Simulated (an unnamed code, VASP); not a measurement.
# Cross-check of Ta9Te7Se11 (TaSe1.2Te0.8, 1T polymorph) between VASP and the unnamed code

Aim: how closely do two programs agree when they are given the same cell, functional and k mesh? The cell is invented: As first built, before any earlier steps moved the atoms or strained the cell (in the runner's words): 3x3x1 conventional cells of the TaSe2 type (27 atoms: 11 Se, 7 Te, 9 Ta); Se/Te share their sites, the best of 600 random draws by like-pair counts in two shells; start lattice of TaSe2; atoms moved at random by 0.02 A. It may not be a known or stable phase. Of the first pair: The structure shown is the start of the unnamed-code relaxation below; VASP solves that cell, so the two are compared at the walk's first step.

Main program and level: unnamed code; plane waves, with VASP 6.6.1 beside it; LDA.

### Step 1. Set-up

The cell holds 27 atoms: 11 Se, 7 Te and 9 Ta. Cell: a = 10.530 Å, b = 10.530 Å, c = 6.600 Å, α = 90.0°, β = 90.0°, γ = 120.0°. It derives from TaSe2 (TaSe2 type, space group 164), repeated 3×3×1. As first built, before any earlier steps moved the atoms or strained the cell (in the runner's words): 3x3x1 conventional cells of the TaSe2 type (27 atoms: 11 Se, 7 Te, 9 Ta); Se/Te share their sites, the best of 600 random draws by like-pair counts in two shells; start lattice of TaSe2; atoms moved at random by 0.02 A.

### Step 2. The unnamed code: relaxation, LDA

The unnamed code runs on its default PAW (the set named soft_2) files.

The two programs are compared at the cell with which this relaxation starts, whose forces are those of its first step.

Input file input.yaml:

```yaml
crystal:
  lattice:
    - [10.52954, 0.0, 0.0]
    - [-5.26477, 9.11885, 0.0]
    - [0.0, 0.0, 6.5996]
  atoms:
    - { symbol: Se, position: [0.11151, 0.55571, 0.24563] }
    - { symbol: Se, position: [0.22254, 0.77402, 0.75015] }
    - { symbol: Se, position: [0.10788, 0.88748, 0.2451] }
    - { symbol: Se, position: [0.55744, 0.11336, 0.75102] }
    - { symbol: Se, position: [0.44692, 0.22686, 0.2491] }
    - { symbol: Se, position: [0.55351, 0.44618, 0.75382] }
    - { symbol: Se, position: [0.44509, 0.88978, 0.2493] }
    - { symbol: Se, position: [0.8907, 0.11342, 0.75465] }
    - { symbol: Se, position: [0.78026, 0.22358, 0.24417] }
    - { symbol: Se, position: [0.8883, 0.44868, 0.75096] }
    - { symbol: Se, position: [0.77702, 0.89127, 0.25013] }
    - { symbol: Te, position: [0.22344, 0.11404, 0.75195] }
    - { symbol: Te, position: [0.10905, 0.21935, 0.25293] }
    - { symbol: Te, position: [0.2234, 0.44615, 0.74874] }
    - { symbol: Te, position: [0.4436, 0.55177, 0.24478] }
    - { symbol: Te, position: [0.55862, 0.78108, 0.75848] }
    - { symbol: Te, position: [0.77653, 0.55288, 0.248] }
    - { symbol: Te, position: [0.88909, 0.77956, 0.75512] }
    - { symbol: Ta, position: [0.00429, 0.00161, 0.99987] }
    - { symbol: Ta, position: [0.00084, 0.33289, 0.99888] }
    - { symbol: Ta, position: [0.99891, 0.66634, 0.9984] }
    - { symbol: Ta, position: [0.33204, 0.99693, 0.99883] }
    - { symbol: Ta, position: [0.33383, 0.3318, 0.99713] }
    - { symbol: Ta, position: [0.33637, 0.66568, 0.0055] }
    - { symbol: Ta, position: [0.66728, 0.00124, 0.00287] }
    - { symbol: Ta, position: [0.66479, 0.33176, 0.00045] }
    - { symbol: Ta, position: [0.66757, 0.66846, 0.99876] }
kpoints:
  mp_grid: { grid: [3, 3, 4] }
hamiltonian:
  xc: lda
scf:
  occupations: { method: methfessel_paxton, width: 0.15 }
output:
  forces: true
  stress: true
relax:
  f_tol: 0.02
  max_steps: 45
  cell: { stress_tol: 0.1 }
```

The run is started by

```sh
dft run input.yaml --threads 8 --pin off --max-ram 15360MiB --backend cpu --events-out ev --progress --plain --runs-dir out
```

Numbers of over 12 decimals in the logs are rounded to 6 here.

The program printed:

```text
The last accepted step is kept in <dir> (removed where the run ends without a failure and the disk answers)
Engine: dft, x86_64-unknown-linux-gnu
Pseudopotentials: kind: paw
Pseudopotential: Se, paw, valence charge 16, recommended cutoff 420 eV (normal), Se.paw
Pseudopotential: Te, paw, valence charge 16, recommended cutoff 420 eV (normal), Te.paw
Pseudopotential: Ta, paw, valence charge 13, recommended cutoff 420 eV (normal), Ta.paw
Functional definition: SPW92
  exchange = slater_x
  correlation = pw_c
Crystal: 27 atoms, lattice volume = 633.676 Å³
Basis set: ecut = 420 eV, 12413 PW (Γ)
Bands: 243, of which v1, the nominal top of the filled ones, is band 203 counted from 1 (202 counted from 0)
Symmetry: 1 space group operations
Space group: P1 (ITA 1), of the structure as read, at distance tolerance 8.6e-5 Å
k-points: 19 of 36 (time reversal used)
Non-local potential: Se, projectors of the file, l = 0: 2, l = 1: 2, l = 2: 3, l = 3: 1
Non-local potential: Te, projectors of the file, l = 0: 2, l = 1: 2, l = 2: 2, l = 3: 2
Non-local potential: Ta, projectors of the file, l = 0: 3, l = 1: 2, l = 2: 2, l = 3: 1
PAW form: soft (Blöchl's): semilocal exchange-correlation on the pseudo side does not see the compensation charge
PAW frozen core: Se, regenerated for the run's functional, and the local potential with it (the file was generated under x = pbe(κ = 0.804, μ = 0.219515), c = pbe(β = 0.066725))
PAW frozen core: Te, regenerated for the run's functional, and the local potential with it (the file was generated under x = pbe(κ = 0.804, μ = 0.219515), c = pbe(β = 0.066725))
PAW frozen core: Ta, regenerated for the run's functional, and the local potential with it (the file was generated under x = pbe(κ = 0.804, μ = 0.219515), c = pbe(β = 0.066725))
PAW one-centre angular grid: Se, 590 points (default); XC on 64 Gauss nodes
PAW one-centre angular grid: Te, 590 points (default); XC on 64 Gauss nodes
PAW one-centre angular grid: Ta, 590 points (default); XC on 64 Gauss nodes
Initial density: superposition of atomic densities (neutral atoms: chi_scale 0, normalization atom), corrected by the library's trained network
Initial wavefunctions: pseudopotential atomic-orbital guess
Functional: x = slater, c = lda
SCF iter   1: F=—  HF=-194163.243249 eV  |F-HF|=—  |Δ(HF+E_count)|=         —  Δρ=5.18e-3  dr2=1.87e-1  ethr=1.77e-3  ⟨swp⟩=5.9  Hψ=18765  notcnv=0
preconditioner: auto → LDOS  [metal: Δε(μ)=0.004 eV  Ē_g=8.105 eV  σ=0.150 eV  W_gap=0.02  n_scr=166 (ndim 8)  ℏωp=18.2 eV  f_vac=0.054  D(μ)=16.26/eV (n_scr^D=112)  β→1.0]
SCF iter   2: F=—  HF=-194163.213830 eV  |F-HF|=—  |Δ(HF+E_count)|=   2.94e-2  S|Δr|=    0.00e0  Δρ=1.39e-3  dr2=1.40e-2  ethr=4.62e-5  ⟨swp⟩=2.0  Hψ=7963  notcnv=0
SCF iter   3: F=—  HF=-194163.209640 eV  |F-HF|=—  |Δ(HF+E_count)|=   4.19e-3  S|Δr|=    0.00e0  Δρ=6.90e-4  dr2=8.50e-3  ethr=3.45e-6  ⟨swp⟩=2.0  Hψ=7771  notcnv=0
SCF iter   4: F=—  HF=-194163.208026 eV  |F-HF|=—  |Δ(HF+E_count)|=   1.61e-3  S|Δr|=    0.00e0  Δρ=2.82e-4  dr2=9.65e-4  ethr=2.10e-6  ⟨swp⟩=2.0  Hψ=6273  notcnv=0
SCF iter   5: F=—  HF=-194163.207713 eV  |F-HF|=—  |Δ(HF+E_count)|=   3.14e-4  S|Δr|=    0.00e0  Δρ=7.56e-5  dr2=7.36e-5  ethr=2.38e-7  ⟨swp⟩=2.2  Hψ=7708  notcnv=0
SCF iter   6: F=—  HF=-194163.208001 eV  |F-HF|=—  |Δ(HF+E_count)|=   2.89e-4  S|Δr|=    0.00e0  Δρ=1.67e-5  dr2=2.82e-6  ethr=1.82e-8  ⟨swp⟩=2.0  Hψ=6731  notcnv=0
SCF iter   7: F=—  HF=-194163.208001 eV  |F-HF|=—  |Δ(HF+E_count)|=   4.26e-7  S|Δr|=    0.00e0  Δρ=4.73e-6  dr2=2.48e-7  ethr=6.95e-10  ⟨swp⟩=2.0  Hψ=7818  notcnv=0
SCF iter   8: F=-194163.208001 eV  HF=-194163.208001 eV  |F-HF|=1.56e-8  |Δ(HF+E_count)|=   2.17e-8  S|Δr|=    0.00e0  Δρ=1.41e-6  dr2=1.95e-8  ethr=2.47e-11  ⟨swp⟩=4.0  Hψ=13697  notcnv=0
SCF 1 converged in 8 iterations: F = -194163.208001 eV  dr2 = 1.95e-8
  greatest PAW one-centre occupation: 1.000 electrons in one spin orbital (limit 2), on the Ta atom at site 22 (counted from 0), in its partial waves of l = 0
relax step   1: F+E_penalty+E_count = -194163.20800089 eV  Δ(F+E_penalty+E_count) = +0.000e0 eV  max|allowed force component| = 4.086e0 eV/Å  Δτ_max = 0.0000 Å  P = +4.540 GPa  Ω = 633.676 Å³  (8 SCF iters, dr2 threshold 1.00e-7 eV, accepted)
[...]
relax step  13: F+E_penalty+E_count = -194167.17318917 eV  Δ(F+E_penalty+E_count) = -3.155e-2 eV  max|allowed force component| = 1.630e-1 eV/Å  Δτ_max = 0.1000 Å  P = -0.022 GPa  Ω = 610.942 Å³  energy of the carried Pulay correction = +5.692e-3 eV  (7 SCF iters, dr2 threshold 2.70e-6 eV, accepted)
[...]
relax step  14: F+E_penalty+E_count = -194167.18213184 eV  Δ(F+E_penalty+E_count) = -8.943e-3 eV  max|allowed force component| = 4.221e-2 eV/Å  Δτ_max = 0.0339 Å  P = -0.032 GPa  Ω = 610.911 Å³  energy of the carried Pulay correction = +5.700e-3 eV  (6 SCF iters, dr2 threshold 1.66e-6 eV, accepted)
[...]
relax step  15: F+E_penalty+E_count = -194167.18339778 eV  Δ(F+E_penalty+E_count) = -1.266e-3 eV  max|allowed force component| = 2.055e-2 eV/Å  Δτ_max = 0.0086 Å  P = +0.033 GPa  Ω = 610.102 Å³  energy of the carried Pulay correction = +5.907e-3 eV  (6 SCF iters, dr2 threshold 1.11e-7 eV, accepted)
[...]
relax step  16: F+E_penalty+E_count = -194167.18366575 eV  Δ(F+E_penalty+E_count) = -2.680e-4 eV  max|allowed force component| = 9.072e-3 eV/Å  Δτ_max = 0.0065 Å  P = -0.006 GPa  Ω = 610.629 Å³  energy of the carried Pulay correction = +5.772e-3 eV  (6 SCF iters, dr2 threshold 3.27e-8 eV, accepted)
[...]
relax step  17: F+E_penalty+E_count = -194167.17853400 eV  Δ(F+E_penalty+E_count) = +5.132e-3 eV  max|allowed force component| = 9.076e-3 eV/Å  Δτ_max = 0.0000 Å  P = -0.011 GPa  Ω = 610.629 Å³  stress off target by 2.22e-2 GPa  SCF on the basis re-selected at this cell (its energy is not comparable with the rows above)  (5 SCF iters)
basis re-selected at this cell: Δ(F+E_penalty+E_count) = +5.132e-3 eV, ΔP = -0.005 GPa vs the last step (what re-selecting the basis moved, of the pressure what is left beyond the Pulay correction that the steps carried, after the strain that the cell walked since its last selection, with what the two solves' SCF thresholds leave and, on support functions, any second-order correction that the steps lacked; it is no m [...]
SCF converged after 5 iterations
Stability not checked: this state was not tested for a lower state beside it, because cold or Methfessel-Paxton smearing, or corrected tetrahedra, fill the levels in a way that the test cannot read (fill_not_monotonic; see scf.lower_state_search)
Free energy (F): -194167.178534 eV
Harris-Foulkes:  -194167.178534 eV  (|F-HF|=5.82e-11)
Internal energy: -194167.190393 eV  (E = F + TS)
E sigma→0 (E₀):  -194167.181499 eV
Entropy (-TS):   0.011859 eV (0.439 meV/atom)
Fermi energy:    12.238078 eV
--- Per-component energies (eV) ---
  E_band       = -6789.617970
  E_kinetic    = 5910.482972
  E_local      = -41692.969020  (includes V_loc(G=0)·N_el)
  E_nonlocal   = -8426.629950
  E_hartree    = 21247.877174
  E_xc         = -3975.104540
  E_vxc        = -3676.361320  (∫ρ·V_xc dr)
  E_paw        = -125011.716192  (= ΣΔE_a)
  E_vpaw       = -1399.887583  (= ΣTr[D̂ρ^β])
  E_aug_tail   = -0.006751  (compensation charges beyond the density's cutoff)
  E_ewald      = -42250.595824
  E_core_change = 31.471738  (= ΣΔE_core)
  E_smearing   = 0.011859  (= −TS)
  E_closure    = 0.000000  (closes the sum)
  Σ components = -194167.178534   (vs F -194167.178534, Δ=0.00e0)
--- Forces (eV/Å), atoms counted from 1 ---
  atom   1  Se     0.00000660     0.00015673    -0.00155464
  atom   2  Se    -0.00133780    -0.00288972     0.00147679
  atom   3  Se     0.00011522    -0.00227863    -0.00276508
  atom   4  Se    -0.00194970     0.00193177     0.00172323
  atom   5  Se    -0.00309809    -0.00105370    -0.00191176
  atom   6  Se    -0.00301529    -0.00624323    -0.00110982
  atom   7  Se    -0.00142948    -0.00120204    -0.00251536
  atom   8  Se     0.00069172     0.00257684    -0.00196095
  atom   9  Se     0.00326756     0.00552504    -0.00075091
  atom  10  Se    -0.00012428     0.00227386    -0.00124719
  atom  11  Se     0.00410521    -0.00024172    -0.00189441
  atom  12  Te     0.00009529     0.00113047     0.00165136
  atom  13  Te    -0.00560845     0.00448067    -0.00143697
  atom  14  Te     0.00171235    -0.00251974    -0.00405515
  atom  15  Te    -0.00028707    -0.00063508     0.00207020
  atom  16  Te     0.00142412    -0.00026677    -0.00364352
  atom  17  Te     0.00176789     0.00129816    -0.00038769
  atom  18  Te     0.00165778    -0.00136047     0.00115256
  atom  19  Ta    -0.00724083    -0.00058732     0.00408484
  atom  20  Ta    -0.00322231    -0.00650476     0.00399166
  atom  21  Ta     0.00252031    -0.00195993     0.00278123
  atom  22  Ta     0.00068968     0.00381450     0.00297404
  atom  23  Ta    -0.00445737     0.00519309     0.00304629
  atom  24  Ta     0.00081936    -0.00146333     0.00273104
  atom  25  Ta     0.00472719    -0.00487624    -0.00462128
  atom  26  Ta     0.00907569     0.00023978    -0.00191961
  atom  27  Ta    -0.00090331     0.00546215     0.00410558
  max |Σ_I F_I| component: 1.45e-5 eV/Å
--- Stress (GPa, compression-positive) ---
       -0.022213       0.000176       0.000076
        0.000176      -0.003441      -0.003001
        0.000076      -0.003001      -0.006542
  P = ⅓ Tr σ = -0.0107 GPa (-0.107 kbar)
--- Relaxed structure (16 steps of the walk, 14 accepted, 1 SCFs on fresh bases) ---
  F+E_penalty+E_count = -194167.17853400 eV   max|allowed force component| = 9.076e-3 eV/Å   (the final SCF, on the basis selected at the relaxed cell)
  cell:  # Å, volume = 610.6294 Å³
    - [10.346309, -0.014584, 0.015240]
    - [-5.185784, 9.215871, 0.00837396]
    - [0.0095519, 0.011575, 6.409185]
  atoms:
    - { symbol: Se, position: [0.109810, 0.552564, 0.222906] }
    - { symbol: Se, position: [0.227789, 0.786531, 0.720428] }
    - { symbol: Se, position: [0.117448, 0.891614, 0.269225] }
    - { symbol: Se, position: [0.552653, 0.108872, 0.721132] }
    - { symbol: Se, position: [0.442207, 0.210148, 0.276539] }
    - { symbol: Se, position: [0.563044, 0.451957, 0.798822] }
    - { symbol: Se, position: [0.445506, 0.896925, 0.280281] }
    - { symbol: Se, position: [0.883060, 0.100500, 0.751996] }
    - { symbol: Se, position: [0.766808, 0.213873, 0.281090] }
    - { symbol: Se, position: [0.886244, 0.447301, 0.785878] }
    - { symbol: Se, position: [0.785051, 0.905928, 0.252164] }
    - { symbol: Te, position: [0.225739, 0.104763, 0.689363] }
    - { symbol: Te, position: [0.107016, 0.219308, 0.297680] }
    - { symbol: Te, position: [0.224856, 0.448497, 0.765063] }
    - { symbol: Te, position: [0.441001, 0.551532, 0.243671] }
    - { symbol: Te, position: [0.556520, 0.785550, 0.697280] }
    - { symbol: Te, position: [0.776879, 0.551793, 0.255084] }
    - { symbol: Te, position: [0.896888, 0.780408, 0.689558] }
    - { symbol: Ta, position: [0.018821, -0.00234651, 1.000307] }
    - { symbol: Ta, position: [-0.034677, 0.296196, 1.005251] }
    - { symbol: Ta, position: [1.026488, 0.701451, 0.995759] }
    - { symbol: Ta, position: [0.337257, 0.998598, 1.000042] }
    - { symbol: Ta, position: [0.323112, 0.289629, 1.004202] }
    - { symbol: Ta, position: [0.344352, 0.711152, 0.000618731] }
    - { symbol: Ta, position: [0.648050, 0.00586301, 0.00235782] }
    - { symbol: Ta, position: [0.644933, 0.291605, 0.00416305] }
    - { symbol: Ta, position: [0.693963, 0.711668, 0.993859] }
```

The job ended after 11 min (8 threads of Intel Xeon at 2.70GHz, shared host; peak memory 6.3 GiB).

In the SCF lines HF is the Harris–Foulkes energy and dr2 the Hartree energy of the density residual, in eV; the loop may stop once dr2 is under the threshold and the program's other checks hold. Hψ counts applications of the Hamiltonian.

(Continued in part 2 of 3.)

[Lines on the potential files, build, host, timing and source positions are cut from VASP's logs without a mark.]

[Logs are printed without paths, hosts, clocks, repeated set-up lines and the standing remarks that a program may print on its own settings, such as how far it seeks lower states.]

[Hosts, paths, dates, database ids (printed as entryN), source tags and the programs' standing remarks are cut or masked in the printed files.]

[VASP runs that did not converge can be left out without a line of their own.]
